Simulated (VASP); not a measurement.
Here is the system:

Tc is taken in the hexagonal space group P6₃/mmc (No. 194), the hcp (Mg type) structure, Pearson symbol hP2. Lattice parameters: a = b = 2.7178 Å, c = 4.3536 Å, α = β = 90.00°, γ = 120.00°. Tc on 2c has 12 Tc at 2.683–2.718 Å (anticuboctahedral). (Neighbours: up to the widest gap in distance over summed covalent radii, below 1.35, at either atom.)

All values below come from PBEsol GGA, VASP's PBE PAW potentials (set 64) (plane waves; VASP). Numerical set-up: 480 eV cut-off, 14×14×8 Γ-centred mesh, first-order Methfessel-Paxton smearing of 0.10 eV, potentials Tc_pv.

Each relaxation starts from this cell, which isn't the zero-pressure one: at this level it is already under a pressure of 0.72 GPa, so the volume changes below show only the response to the pressure beyond that. Other phases were not tried.

Q: The cell is relaxed at 1 GPa. What happens?

A: The volume per atom goes from 13.92 to 13.91 Å³ (-0.1 %), and the cell becomes a = 2.7170 Å, b = 2.7170 Å, c = 4.3523 Å, α = 90.00°, β = 90.00°, γ = 120.00°, space group P6_3/mmc.

Q: The cell is relaxed at 2 GPa. What happens?

A: The volume per atom goes from 13.92 to 13.87 Å³ (-0.4 %), and the cell becomes a = b = 2.7144 Å, c = 4.3480 Å, α = β = 90.00°, γ = 120.00°, space group P6_3/mmc.

Failed runs are left out, and for metals the shear rows, which the mesh's noise covers.

The compound is Tc in the hcp structure.
